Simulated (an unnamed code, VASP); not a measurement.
## GeF2 (CdI2 type (invented)) in two plane-wave programs

Aim: how closely do two programs agree when they are given the same cell, functional and k mesh? The cell is generated by rule, not measured, and may not be a known phase. The cell is taken from a series of runs on this material, whose earlier steps may have relaxed, scaled, displaced or heated it; both programs get it as it stands.

Program: the unnamed code. Level of theory: plane waves, with VASP 6.6.1 beside it; LDA. Results are calculated unless marked as measured.

**1. Set-up**

Symmetry: P-3m1, No. 164, trigonal system. The conventional cell has a = 3.348 Å, b = 3.348 Å, c = 4.192 Å, α = 90.00°, β = 90.00°, γ = 120.00°. Nearest to Ge lie 6 F at 2.21 Å. Nearest to F lie 3 Ge at 2.21 Å. Farther neighbours and most contacts between anions are not listed.

Structure file:

```
Ge F
1.0
     3.34800    0.00000    0.00000
    -1.67400    2.89946    0.00000
     0.00000    0.00000    4.19179
Ge F
1 2
Direct
  0.00000 0.00000 0.00000
  0.33333 0.66667 0.25412
  0.66667 0.33333 0.74588
```

**2. VASP: zone-centre phonons, LDA**

Second derivatives magnify differences that forces hide, and they need a tight electronic threshold.

Lines of VASP's logs that name or quote its potential files are left out.

Input file INCAR:

```
SYSTEM = GeF2
PREC = Accurate
ENCUT = 600
EDIFF = 1E-08
NELM = 120
ISMEAR = 0
SIGMA = 0.01
LREAL = .FALSE.
ALGO = Normal
GGA = CA
NBANDS = 20
LORBIT = 11
LWAVE = .FALSE.
LCHARG = .FALSE.
ISIF = 2
IBRION = 8
LEPSILON = .TRUE.
LASPH = .TRUE.
GGA_COMPAT = .FALSE.
EFERMI = MIDGAP
KPAR = 2
```

Input file POSCAR:

```
GeF2
1.0
    3.3480024127     -0.0000000003      0.0000000000
   -1.6740012061      2.8994551414      0.0000000000
    0.0000000000      0.0000000000      4.1917869830
Ge F
1 2
Direct
    0.0000000000      0.0000000000      0.0000000000
    0.3333333333      0.6666666667      0.2541239950
    0.6666666667      0.3333333333      0.7458760050
```

Input file KPOINTS:

```
Automatic mesh
0
Gamma
9 9 6
0 0 0
```

PAW data sets: Ge_d and F (LDA family, release 64).

On the command line:

```
$ mpirun -np 2 vasp_std
```

What it wrote:

```text
[banner, memory and clock lines left out]
running    2 mpi-ranks, on    1 nodes
 distrk:  each k-point on    1 cores,    2 groups
 distr:  one band on    1 cores,    1 groups

 POSCAR found type information on POSCAR GeF
 POSCAR found :  2 types and       3 ions
 LDA part: xc-table for (Slater(with rela. corr.)+CA(PZ))
 , standard interpolation
 POSCAR, INCAR and KPOINTS ok, starting setup
 FFT: planning ... GRIDC
 FFT: planning ... GRID_SOFT
 FFT: planning ... GRID
 WAVECAR not read
 entering main loop
       N       E                     dE             d eps       ncg     rms          rms(c)
DAV:   1     0.276195873225E+03    0.27620E+03   -0.16379E+04  2956   0.348E+03
DAV:   2     0.189477948059E+02   -0.25725E+03   -0.24320E+03  2648   0.757E+02
DAV:   3    -0.153968930920E+02   -0.34345E+02   -0.34020E+02  2816   0.163E+02
DAV:   4    -0.165931635513E+02   -0.11963E+01   -0.11954E+01  2716   0.329E+01
DAV:   5    -0.166121326444E+02   -0.18969E-01   -0.18969E-01  2720   0.468E+00    0.694E+00
DAV:   6    -0.152625944499E+02    0.13495E+01   -0.69279E+00  3492   0.337E+01    0.252E+00
DAV:   7    -0.152318213275E+02    0.30773E-01   -0.30453E-01  2532   0.463E+00    0.132E+00
DAV:   8    -0.152122578638E+02    0.19563E-01   -0.72164E-02  3032   0.302E+00    0.369E-01
DAV:   9    -0.152105931852E+02    0.16647E-02   -0.93197E-03  3544   0.126E+00    0.795E-02
DAV:  10    -0.152106745033E+02   -0.81318E-04   -0.53365E-04  3140   0.242E-01    0.402E-02
DAV:  11    -0.152106666086E+02    0.78947E-05   -0.46315E-05  2752   0.747E-02    0.709E-03
DAV:  12    -0.152106664448E+02    0.16379E-06   -0.61573E-06  3428   0.342E-02    0.227E-03
DAV:  13    -0.152106663949E+02    0.49949E-07   -0.67666E-07  3208   0.821E-03    0.644E-04
DAV:  14    -0.152106663979E+02   -0.30000E-08   -0.24494E-08  2712   0.185E-03
   1 F= -.15210666E+02 E0= -.15210666E+02  d E =0.000000E+00
 Linear response reoptimize wavefunctions to high precision
DAV:   1    -0.152106663976E+02    0.30468E-09   -0.55430E-09  2200   0.854E-04
DAV:   2    -0.152106663977E+02   -0.90495E-10   -0.70906E-10  1400   0.231E-04
 Linear response G [H, r] |phi>, progress :
  Direction:   1
       N       E                     dE             d eps       ncg     rms
RMM:   1    -0.593617989633E+02   -0.59362E+02    0.84966E+02  3124   0.492E+02
RMM:   2    -0.762934162889E+02   -0.16932E+02   -0.31337E+01  4616   0.460E+01
RMM:   3    -0.765611716904E+02   -0.26776E+00   -0.18258E+00  5150   0.872E+00
RMM:   4    -0.765465486727E+02    0.14623E-01   -0.66297E-02  5167   0.165E+00
RMM:   5    -0.765461761902E+02    0.37248E-03   -0.40429E-03  5324   0.409E-01
RMM:   6    -0.765462109054E+02   -0.34715E-04   -0.55591E-04  5209   0.927E-02
RMM:   7    -0.765461870864E+02    0.23819E-04   -0.70838E-05  5254   0.289E-02
RMM:   8    -0.765461860368E+02    0.10496E-05   -0.19511E-05  5090   0.104E-02
RMM:   9    -0.765461862990E+02   -0.26220E-06   -0.13372E-05  4550   0.420E-03
RMM:  10    -0.765461860168E+02    0.28225E-06   -0.73999E-06  4019   0.205E-03
RMM:  11    -0.765461866746E+02   -0.65785E-06   -0.13641E-05  3387   0.109E-03
RMM:  12    -0.765461865464E+02    0.12823E-06   -0.87295E-06  2809   0.586E-04
RMM:  13    -0.765461861514E+02    0.39504E-06   -0.23446E-05  2692   0.375E-04
RMM:  14    -0.765461867229E+02   -0.57155E-06   -0.99148E-06  2620   0.256E-04
RMM:  15    -0.765461866629E+02    0.60006E-07   -0.29544E-05  2566   0.214E-04
RMM:  16    -0.765461860129E+02    0.65002E-06    0.15320E-06  2532   0.203E-04
RMM:  17    -0.765461867701E+02   -0.75723E-06   -0.27533E-05  2516   0.192E-04
RMM:  18    -0.765461864872E+02    0.28294E-06    0.34642E-06  2483   0.191E-04
RMM:  19    -0.765461861694E+02    0.31776E-06   -0.55957E-05  2451   0.192E-04
 Linear response G [H, r] |phi>, progress :
  Direction:   2
       N       E                     dE             d eps       ncg     rms
RMM:   1    -0.603238844897E+02   -0.60324E+02    0.82897E+02  3129   0.488E+02
RMM:   2    -0.755846100288E+02   -0.15261E+02   -0.30031E+01  4665   0.464E+01
RMM:   3    -0.759166953890E+02   -0.33209E+00   -0.17095E+00  5139   0.856E+00
RMM:   4    -0.759057953347E+02    0.10900E-01   -0.56005E-02  5145   0.173E+00
RMM:   5    -0.759062530139E+02   -0.45768E-03   -0.54203E-03  5299   0.466E-01
RMM:   6    -0.759062524277E+02    0.58625E-06   -0.47949E-04  5202   0.129E-01
RMM:   7    -0.759062761357E+02   -0.23708E-04   -0.12580E-04  5240   0.500E-02
RMM:   8    -0.759062817366E+02   -0.56009E-05   -0.35532E-05  5086   0.224E-02
RMM:   9    -0.759062815671E+02    0.16953E-06    0.44567E-06  4612   0.957E-03
RMM:  10    -0.759062850407E+02   -0.34736E-05   -0.17918E-05  4045   0.438E-03
RMM:  11    -0.759062839971E+02    0.10437E-05   -0.73934E-06  3370   0.185E-03
RMM:  12    -0.759062817011E+02    0.22960E-05    0.11786E-05  2839   0.734E-04
RMM:  13    -0.759062835190E+02   -0.18179E-05    0.10139E-05  2734   0.395E-04
[...]
RMM:  11    -0.366046592432E+00    0.39753E-07   -0.10898E-07  5869   0.106E-04    0.211E-06
 change of polarisation eV/A/(eV/A) component  1 :     0.685     0.003     0.005
 dielectric tensor                  component  1 :     4.045     0.014     0.023
 Linear response to external field, progress :
  Direction:   2
       N       E                     dE             d eps       ncg     rms          rms(c)
[...]
RMM:   2    -0.191965577367E+00   -0.40451E-02   -0.70002E-03 10157   0.755E-01    0.867E-02
RMM:   3    -0.191417410840E+00    0.54817E-03   -0.38344E-04 10208   0.190E-01    0.436E-02
RMM:   4    -0.190987896055E+00    0.42951E-03   -0.10951E-04 11262   0.995E-02    0.888E-03
RMM:   5    -0.190967243174E+00    0.20653E-04   -0.12344E-05 11374   0.286E-02    0.159E-03
RMM:   6    -0.190956842250E+00    0.10401E-04   -0.41430E-06 11857   0.141E-02    0.678E-04
RMM:   7    -0.190958458880E+00   -0.16166E-05   -0.23313E-06 11823   0.656E-03    0.309E-04
RMM:   8    -0.190959334330E+00   -0.87545E-06    0.12428E-06 12141   0.370E-03    0.203E-04
RMM:   9    -0.190961713243E+00   -0.23789E-05    0.20320E-08 12082   0.231E-03    0.419E-05
RMM:  10    -0.190961135760E+00    0.57748E-06   -0.71248E-07 11607   0.153E-03    0.822E-05
RMM:  11    -0.190961279620E+00   -0.14386E-06   -0.17801E-06 11999   0.101E-03    0.947E-05
RMM:  12    -0.190961023981E+00    0.25564E-06   -0.21136E-06 12014   0.708E-04    0.153E-04
RMM:  13    -0.190961856705E+00   -0.83272E-06   -0.18143E-06 11728   0.514E-04    0.534E-05
RMM:  14    -0.190962197044E+00   -0.34034E-06   -0.13772E-06 12406   0.351E-04    0.148E-05
RMM:  15    -0.190962317504E+00   -0.12046E-06   -0.10038E-06 12392   0.236E-04    0.493E-06
RMM:  16    -0.190962484497E+00   -0.16699E-06   -0.71718E-07 12273   0.172E-04    0.153E-05
RMM:  17    -0.190962468497E+00    0.16000E-07   -0.51782E-07 12114   0.118E-04    0.914E-06
RMM:  18    -0.190962407904E+00    0.60593E-07   -0.37517E-07 11724   0.890E-05    0.187E-06
RMM:  19    -0.190962410241E+00   -0.23364E-08   -0.26941E-07  9310   0.624E-05    0.336E-06
RMM:  20    -0.190962411407E+00   -0.11665E-08   -0.18594E-07  6996   0.461E-05    0.445E-06
RMM:  21    -0.190962410303E+00    0.11038E-08   -0.13287E-07  6678   0.347E-05    0.560E-06
RMM:  22    -0.190962414700E+00   -0.43962E-08   -0.93281E-08  6684   0.266E-05    0.563E-06
 first order change of Fermi-energy   0.10768E-04
 force on displaced ion       1 direction 1 :   1.044  -0.000   0.000
 Born effective charge ion    1 direction 1 :   3.986  -0.000   0.000
 Linear response progress:
  Degree of freedom:   2/  4
       N       E                     dE             d eps       ncg     rms          rms(c)
RMM:   1    -0.197242021456E+00   -0.19724E+00    0.31175E+00  2926   0.349E+01
RMM:   2    -0.200961806586E+00   -0.37198E-02   -0.76754E-03  4604   0.860E-01    0.774E-02
RMM:   3    -0.200420941409E+00    0.54087E-03   -0.28594E-04  4525   0.241E-01    0.730E-02
RMM:   4    -0.200301448555E+00    0.11949E-03   -0.18474E-04  4921   0.120E-01    0.259E-02
RMM:   5    -0.200124072282E+00    0.17738E-03   -0.38658E-05  4764   0.517E-02    0.754E-03
RMM:   6    -0.200146284838E+00   -0.22213E-04   -0.21286E-06  5099   0.132E-02    0.191E-03
RMM:   7    -0.200147696564E+00   -0.14117E-05   -0.43674E-07  5095   0.346E-03    0.886E-04
RMM:   8    -0.200148811237E+00   -0.11147E-05    0.24303E-07  4831   0.142E-03    0.100E-04
RMM:   9    -0.200149514855E+00   -0.70362E-06   -0.39660E-08  5005   0.485E-04    0.891E-05
RMM:  10    -0.200149416913E+00    0.97942E-07    0.61022E-09  4927   0.175E-04    0.133E-05
RMM:  11    -0.200149379163E+00    0.37750E-07   -0.32034E-08  5205   0.581E-05    0.219E-06
RMM:  12    -0.200149380404E+00   -0.12407E-08    0.34692E-09  5079   0.236E-05    0.107E-06
 first order change of Fermi-energy  -0.25469E-03
 force on displaced ion       1 direction 3 :   0.000  -0.000  -6.198
 Born effective charge ion    1 direction 3 :   0.000   0.000   1.731
 Linear response progress:
  Degree of freedom:   3/  4
       N       E                     dE             d eps       ncg     rms          rms(c)
RMM:   1    -0.526214141204E+00   -0.52621E+00    0.64918E-01 19706   0.452E+00
RMM:   2    -0.521294063600E+00    0.49201E-02   -0.59840E-03 16653   0.665E-01    0.906E-02
RMM:   3    -0.522345006930E+00   -0.10509E-02   -0.34078E-04 17670   0.163E-01    0.487E-02
RMM:   4    -0.523626535681E+00   -0.12815E-02   -0.17324E-04 17456   0.982E-02    0.798E-03
RMM:   5    -0.523674897352E+00   -0.48362E-04   -0.94411E-06 17665   0.242E-02    0.184E-03
RMM:   6    -0.523633336196E+00    0.41561E-04   -0.14619E-06 18104   0.808E-03    0.799E-04
RMM:   7    -0.523622987226E+00    0.10349E-04   -0.37075E-08 17764   0.215E-03    0.169E-04
RMM:   8    -0.523626776775E+00   -0.37895E-05   -0.30953E-09 17846   0.731E-04    0.324E-05
RMM:   9    -0.523627030748E+00   -0.25397E-06    0.11869E-08 18547   0.292E-04    0.247E-05
RMM:  10    -0.523627096599E+00   -0.65851E-07   -0.71008E-09 18596   0.102E-04    0.665E-06
RMM:  11    -0.523627165532E+00   -0.68933E-07    0.30702E-09 17797   0.366E-05    0.211E-06
RMM:  12    -0.523627188703E+00   -0.23170E-07    0.20331E-09 16061   0.172E-05    0.419E-07
RMM:  13    -0.523627181515E+00    0.71873E-08    0.15902E-10 13163   0.112E-05    0.227E-07
 first order change of Fermi-energy  -0.72801E-05
 force on displaced ion       2 direction 1 :  -1.856   0.000   0.000
 Born effective charge ion    2 direction 1 :  -1.993   0.000   0.000
 Linear response progress:
  Degree of freedom:   4/  4
       N       E                     dE             d eps       ncg     rms          rms(c)
RMM:   1    -0.540204789936E+00   -0.54020E+00    0.56359E-01  4917   0.448E+00
RMM:   2    -0.533390610409E+00    0.68142E-02   -0.72846E-03  4394   0.777E-01    0.888E-02
RMM:   3    -0.534328553634E+00   -0.93794E-03   -0.38221E-04  4262   0.157E-01    0.526E-02
RMM:   4    -0.535139702461E+00   -0.81115E-03   -0.15978E-04  4664   0.925E-02    0.191E-02
RMM:   5    -0.535468891415E+00   -0.32919E-03   -0.14788E-05  4621   0.336E-02    0.605E-03
RMM:   6    -0.535475337338E+00   -0.64459E-05   -0.12488E-06  4401   0.121E-02    0.162E-03
RMM:   7    -0.535470095907E+00    0.52414E-05    0.73216E-07  4644   0.339E-03    0.505E-04
RMM:   8    -0.535467129707E+00    0.29662E-05   -0.16397E-07  4386   0.146E-03    0.182E-04
RMM:   9    -0.535466966482E+00    0.16323E-06    0.11274E-07  4730   0.387E-04    0.907E-05
RMM:  10    -0.535467141083E+00   -0.17460E-06   -0.46998E-08  4427   0.197E-04    0.130E-05
RMM:  11    -0.535467143254E+00   -0.21708E-08    0.74936E-09  4632   0.727E-05    0.468E-06
 first order change of Fermi-energy  -0.11025E+01
 force on displaced ion       2 direction 3 :   0.000  -0.000  -4.879
 Born effective charge ion    2 direction 3 :   0.000  -0.000  -0.866
 Born effective charges drift removed
 Linear response finished
```

(Part 1 of 2 ends here.)

[Lines on the potential files, build, host, timing and source positions are cut from VASP's logs without a mark.]

[Logs are printed without paths, hosts, clocks, repeated set-up lines and the standing remarks that a program may print on its own settings, such as how far it seeks lower states.]

[Hosts, paths, dates, database ids (printed as entryN), source tags and the programs' standing remarks are cut or masked in the printed files.]

[VASP runs that did not converge can be left out without a line of their own.]
